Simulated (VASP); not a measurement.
Output of a VASP run:

### OSZICAR
```
       N       E                     dE             d eps       ncg     rms          rms(c)
DAV:   1     0.703737684730E+02    0.70374E+02   -0.63421E+03   528   0.108E+03
DAV:   2    -0.128514032089E+02   -0.83225E+02   -0.71719E+02   560   0.231E+02
DAV:   3    -0.176304341584E+02   -0.47790E+01   -0.47040E+01   615   0.670E+01
DAV:   4    -0.176782695951E+02   -0.47835E-01   -0.47816E-01   570   0.659E+00
DAV:   5    -0.176787394823E+02   -0.46989E-03   -0.46989E-03   572   0.692E-01    0.159E+01
DAV:   6    -0.155612675971E+02    0.21175E+01   -0.21088E+01   639   0.754E+01    0.187E+01
DAV:   7    -0.149581367127E+02    0.60313E+00   -0.40241E+00   677   0.466E+01    0.945E+00
DAV:   8    -0.149590193052E+02   -0.88259E-03   -0.22497E-01   666   0.702E+00    0.546E+00
DAV:   9    -0.149387385545E+02    0.20281E-01   -0.12363E-01   825   0.691E+00    0.132E+00
DAV:  10    -0.149364663488E+02    0.22722E-02   -0.37028E-02   734   0.463E+00    0.291E-01
DAV:  11    -0.149370555511E+02   -0.58920E-03   -0.40074E-03   554   0.723E-01
   1 F= -.14937056E+02 E0= -.14947252E+02  d E =-.149371E+02  mag=     4.0262
       N       E                     dE             d eps       ncg     rms          rms(c)
DAV:   1    -0.150159829680E+02   -0.79517E-01   -0.16750E+00   550   0.202E+01    0.233E+00
DAV:   2    -0.149406002691E+02    0.75383E-01   -0.15318E-01   615   0.548E+00    0.159E+00
DAV:   3    -0.149389324628E+02    0.16678E-02   -0.13392E-02   605   0.207E+00    0.909E-01
DAV:   4    -0.149381319070E+02    0.80056E-03   -0.56766E-04   295   0.388E-01
   2 F= -.14938132E+02 E0= -.14949830E+02  d E =-.107636E-02  mag=     4.0392
       N       E                     dE             d eps       ncg     rms          rms(c)
DAV:   1    -0.149530170718E+02   -0.14085E-01   -0.25929E-01   565   0.795E+00    0.909E-01
DAV:   2    -0.149412097461E+02    0.11807E-01   -0.24823E-02   615   0.204E+00    0.575E-01
DAV:   3    -0.149408899868E+02    0.31976E-03   -0.23722E-03   447   0.965E-01
   3 F= -.14940890E+02 E0= -.14952150E+02  d E =-.383444E-02  mag=     4.0378
       N       E                     dE             d eps       ncg     rms          rms(c)
DAV:   1    -0.149408437547E+02    0.36599E-03   -0.91556E-03   565   0.134E+00    0.175E-01
DAV:   2    -0.149404561328E+02    0.38762E-03   -0.89335E-04   260   0.413E-01
   4 F= -.14940456E+02 E0= -.14951818E+02  d E =-.340058E-02  mag=     4.0380
```

**OUTCAR**
```
------------------------ aborting loop because EDIFF is reached ----------------------------------------
  FORCE on cell =-STRESS in cart. coord.  units (eV):
  Direction    XX          YY          ZZ          XY          YZ          ZX
  --------------------------------------------------------------------------------------
  Total       -0.0035147     -0.0035147     -0.0035147     -0.0000000      0.0000000      0.0000000
  in kB       -0.2895903     -0.2895903     -0.2895903     -0.0000000      0.0000000      0.0000000
  external PRESSURE =      -0.2895903 kB  Pullay stress =       0.0000000 kB
  volume of cell :       19.45
      direct lattice vectors                 reciprocal lattice vectors
    -0.000000000  2.134326847  2.134326847    -0.234265900  0.234265900  0.234265900
     2.134326847  0.000000000  2.134326847     0.234265900 -0.234265900  0.234265900
     2.134326847  2.134326847  0.000000000     0.234265900  0.234265900 -0.234265900
 POSITION                                       TOTAL-FORCE (eV/Angst)
 -----------------------------------------------------------------------------------
      0.00000      0.00000      0.00000         0.000000      0.000000      0.000000
      2.13433      2.13433      2.13433        -0.000000     -0.000000     -0.000000
 -----------------------------------------------------------------------------------
    total drift:                                0.000000      0.000000      0.000000
  FREE ENERGIE OF THE ION-ELECTRON SYSTEM (eV)
  ---------------------------------------------------
  free  energy   TOTEN  =       -14.9404561328 eV

  energy  without entropy=      -14.9745421099  energy(sigma->0) =      -14.95181813

 total charge

# of ion       s       p       d       tot
------------------------------------------
    1        0.296   0.379   6.101   6.777
    2        1.580   3.467   0.000   5.047
--------------------------------------------------
tot          1.876   3.846   6.101  11.823

 magnetization (x)

# of ion       s       p       d       tot
------------------------------------------
    1        0.027   0.022   3.593   3.642
    2        0.032   0.287   0.000   0.319
--------------------------------------------------
tot          0.058   0.310   3.593   3.961

 reached required accuracy - stopping structural energy minimisation
```
(Selected blocks of OUTCAR.)

### POSCAR
```
FeO
1
    0.0000000000     2.1491170000     2.1491170000
    2.1491170000     0.0000000000     2.1491170000
    2.1491170000     2.1491170000     0.0000000000
Fe O
1 1
Direct
  0.0000000000   0.0000000000   0.0000000000
  0.5000000000   0.5000000000   0.5000000000
```

Problem. Write an INCAR and KPOINTS that could have produced this output.

Solution. Several could match; the one computed here: the input of the run itself, PBE GGA, plane waves, VASP's PBE PAW potentials (set 64).

KPOINTS:
```
kpoints
0
G
 4 4 4
0.5 0.5 0.5
```

### INCAR
```
# general
SYSTEM  = FeO
PREC    = Accurate
ENCUT   = 400
LREAL   = .FALSE.
LASPH   = .TRUE.

# electronic loop
EDIFF   = 1E-03
NELM    = 100
ALGO    = Normal
LMAXMIX = 4

# smearing
ISMEAR  = 1
SIGMA   = 0.5

# functional
GGA     = PE

# spin
ISPIN   = 2

# ions
IBRION  = 2
NSW     = 50
ISIF    = 3
EDIFFG  = -0.01

# output
LWAVE   = .FALSE.
LCHARG  = .FALSE.
LORBIT  = 11
```

POTCAR, in this order: Fe O (PBE.64 set). Program: vasp_std. The INCAR's line for the spin-polarised start is left out here.

At this cut-off the stress carries a Pulay error, which pulls relaxed volumes low.  Energy and stress use the plane-wave basis of the starting cell. The run has a spin-polarised start. Other spin orders were not tried in this run.

The structure comes from a computed database's FeO entry; how it stands against other phases isn't given here. This run relaxes it. Symmetry was kept, so distortions that lower it aren't found. The k-mesh is coarse (spacing up to 0.64 per Å, 2π included), so the numbers may not be converged in it. The run is one of a series of settings (EDIFF = 1E-03, EDIFFG = -0.01, IBRION = 2, ISIF = 3, ISMEAR = 1, NSW = 50, SIGMA = 0.5, KPOINTS 4×4×4 Γ-centred mesh shifted by (0.5, 0.5, 0.5) against the base run), some of them coarse on purpose.
